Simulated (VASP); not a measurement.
These are PBE GGA, VASP's PBE PAW potentials (set 64) (plane waves; VASP 6.6.1) values and carry that method's errors.

The input files of a VASP run:

POSCAR:
```
HgSe
1
    0.0000000000     3.1317939346     3.1317939346
    3.1317939346     0.0000000000     3.1317939346
    3.1317939346     3.1317939346    -0.0000000000
Hg Se
1 1
Direct
  0.0000000000   0.0000000000   0.0000000000
  0.2500000000   0.2500000000   0.2500000000
```

**INCAR**
```
SYSTEM = HgSe
PREC = Accurate
ENCUT = 400
EDIFF = 1E-6
NELM = 100
ALGO = Normal
LREAL = .FALSE.
LASPH = .TRUE.
ISMEAR = 1
SIGMA = 0.1
GGA = PE
LMAXMIX = 6
LWAVE = .FALSE.
LCHARG = .FALSE.
IBRION = 2
ISIF = 3
NSW = 60
EDIFFG = -0.01
```

File KPOINTS:
```
Automatic mesh
0
gamma
 9 9 9
0 0 0
```

POTCAR, in this order: Hg Se (PBE.64 set). Program: vasp_std.

What VASP printed:

### OUTCAR
```
 ion  position               nearest neighbor table
   1  0.000  0.000  0.000-   2 2.71   2 2.71   2 2.71   2 2.71
   2  0.250  0.250  0.250-   1 2.71   1 2.71   1 2.71   1 2.71
  LATTYP: Found a face centered cubic cell.
 ALAT       =     6.2635878692
 Subroutine PRICEL returns:
 Original cell was already a primitive cell.
 Subroutine GETGRP returns: Found 24 space group operations
The static configuration has the point symmetry T_d .
The dynamic configuration has the point symmetry T_d .
 Subroutine INISYM returns: Found 24 space group operations
 Subroutine IBZKPT returns following result:
 Found     35 irreducible k-points:

 Following reciprocal coordinates:
            Coordinates               Weight
  0.000000  0.000000  0.000000      1.000000
  0.111111  0.000000  0.000000      8.000000
  0.222222  0.000000  0.000000      8.000000
  0.333333  0.000000  0.000000      8.000000
  0.444444  0.000000  0.000000      8.000000
  0.111111  0.111111  0.000000      6.000000
  0.222222  0.111111  0.000000     24.000000
  0.333333  0.111111  0.000000     24.000000
  0.444444  0.111111  0.000000     24.000000
...
```

### OSZICAR
```
       N       E                     dE             d eps       ncg     rms          rms(c)
DAV:   1     0.975815381417E+02    0.97582E+02   -0.74268E+03   926   0.986E+02
DAV:   2    -0.123971546083E+00   -0.97706E+02   -0.92932E+02  1030   0.255E+02
DAV:   3    -0.436928905405E+01   -0.42453E+01   -0.42305E+01  1065   0.536E+01
DAV:   4    -0.439316377910E+01   -0.23875E-01   -0.23871E-01  1000   0.412E+00
DAV:   5    -0.439329797803E+01   -0.13420E-03   -0.13420E-03  1070   0.296E-01    0.681E+00
DAV:   6    -0.409735398172E+01    0.29594E+00   -0.62618E-01  1306   0.118E+01    0.542E+00
DAV:   7    -0.408919016645E+01    0.81638E-02   -0.11915E-01   970   0.281E+00    0.253E+00
DAV:   8    -0.408852584380E+01    0.66432E-03   -0.13746E-02   975   0.165E+00    0.195E-01
DAV:   9    -0.408837914777E+01    0.14670E-03   -0.20291E-03  1055   0.688E-01    0.699E-02
DAV:  10    -0.408838313686E+01   -0.39891E-05   -0.19415E-04   955   0.198E-01    0.330E-02
DAV:  11    -0.408840065109E+01   -0.17514E-04   -0.54817E-05   940   0.842E-02    0.133E-02
DAV:  12    -0.408839816065E+01    0.24904E-05   -0.12175E-05   995   0.517E-02    0.518E-03
DAV:  13    -0.408839846735E+01   -0.30670E-06   -0.18284E-06   859   0.914E-03
   1 F= -.40883985E+01 E0= -.40884927E+01  d E =-.408840E+01
       N       E                     dE             d eps       ncg     rms          rms(c)
DAV:   1    -0.408961731198E+01   -0.12192E-02   -0.24956E-02   965   0.197E+00    0.262E-01
DAV:   2    -0.408856895247E+01    0.10484E-02   -0.25305E-03   960   0.754E-01    0.893E-02
DAV:   3    -0.408845038571E+01    0.11857E-03   -0.33846E-04   965   0.192E-01    0.894E-02
DAV:   4    -0.408843523434E+01    0.15151E-04   -0.27047E-05   950   0.477E-02    0.960E-03
DAV:   5    -0.408843349878E+01    0.17356E-05   -0.10363E-05   940   0.472E-02    0.642E-03
DAV:   6    -0.408843325932E+01    0.23947E-06   -0.16332E-06   475   0.190E-02
   2 F= -.40884333E+01 E0= -.40885273E+01  d E =-.347920E-04
```

**OUTCAR**
```
------------------------ aborting loop because EDIFF is reached ----------------------------------------
  FORCE on cell =-STRESS in cart. coord.  units (eV):
  Direction    XX          YY          ZZ          XY          YZ          ZX
  --------------------------------------------------------------------------------------
  Total       -0.0082031     -0.0082031     -0.0082031      0.0000000     -0.0000000      0.0000000
  in kB       -0.2133485     -0.2133485     -0.2133485      0.0000000     -0.0000000      0.0000000
  external PRESSURE =      -0.2133485 kB  Pullay stress =       0.0000000 kB
  volume of cell :       61.60
      direct lattice vectors                 reciprocal lattice vectors
    -0.000000000  3.134652299  3.134652299    -0.159507324  0.159507324  0.159507324
     3.134652299 -0.000000000  3.134652299     0.159507324 -0.159507324  0.159507324
     3.134652299  3.134652299 -0.000000000     0.159507324  0.159507324 -0.159507324
  FREE ENERGIE OF THE ION-ELECTRON SYSTEM (eV)
  ---------------------------------------------------
  free  energy   TOTEN  =        -4.0884332593 eV

  energy  without entropy=       -4.0887153820  energy(sigma->0) =       -4.08852730

 reached required accuracy - stopping structural energy minimisation
```
(Selected blocks of OUTCAR.)

File CONTCAR:
```
HgSe
   1.00000000000000
    -0.0000000000000000    3.1346522986976586    3.1346522986976586
     3.1346522986976586   -0.0000000000000000    3.1346522986976586
     3.1346522986976586    3.1346522986976586   -0.0000000000000000
  Hg              Se
     1     1
Direct
     1.0000000000000000    0.0000000000000000    0.0000000000000000
     0.2500000000000000    0.2500000000000000    0.2500000000000000
```

**OUTCAR**
```
 val. band max:        0.8096737229   @ k =   0.1111   0.0000   0.0000

 cond. band min:       0.9150620246   @ k =   0.0000   0.0000   0.0000


 Fermi energy:         0.9070008089

 k-point     1 :       0.0000    0.0000    0.0000
  band No.  band energies     occupation
      1     -11.9466      2.00000
      2      -5.7493      2.00000
      3      -5.7493      2.00000
      4      -5.7493      2.00000
      5      -5.1521      2.00000
      6      -5.1521      2.00000
      7      -0.1343      2.00000
      8       0.9151      0.86405
      9       0.9151      0.86405
     10       0.9151      0.86405
     11       6.5077      0.00000
     12       6.5077      0.00000
     13       6.5077      0.00000

 k-point     2 :       0.1111    0.0000    0.0000
  band No.  band energies     occupation
      1     -11.9039      2.00000
      2      -5.7292      2.00000
      3      -5.7292      2.00000
      4      -5.7249      2.00000
      5      -5.1534      2.00000
      6      -5.1534      2.00000
      7      -0.7909      2.00000
      8       0.8097      2.04425
      9       0.8097      2.04425
     10       1.3914     -0.00000
     11       6.1969      0.00000
     12       6.6618      0.00000
     13       6.6618      0.00000

 k-point     3 :       0.2222    0.0000    0.0000
  band No.  band energies     occupation
      1     -11.7934      2.00000
      2      -5.6816      2.00000
      3      -5.6816      2.00000
      4      -5.6234      2.00000
      5      -5.1514      2.00000
      6      -5.1514      2.00000
      7      -1.8662      2.00000
      8       0.5585      2.00001
      9       0.5585      2.00001
     10       1.8683     -0.00000
     11       6.1588      0.00000
     12       6.9756      0.00000
     13       6.9756      0.00000

 k-point     4 :       0.3333    0.0000    0.0000
  band No.  band energies     occupation
      1     -11.6636      2.00000
      2      -5.6352      2.00000
      3      -5.6352      2.00000
...
```

Unless said otherwise, spin-orbit coupling is left out, though it shifts the bands of the heavy elements here.

The compound is HgSe in the zinc blende structure. This run relaxes it. Symmetry was kept, so distortions that lower it aren't found. The start is the result of an earlier pass.
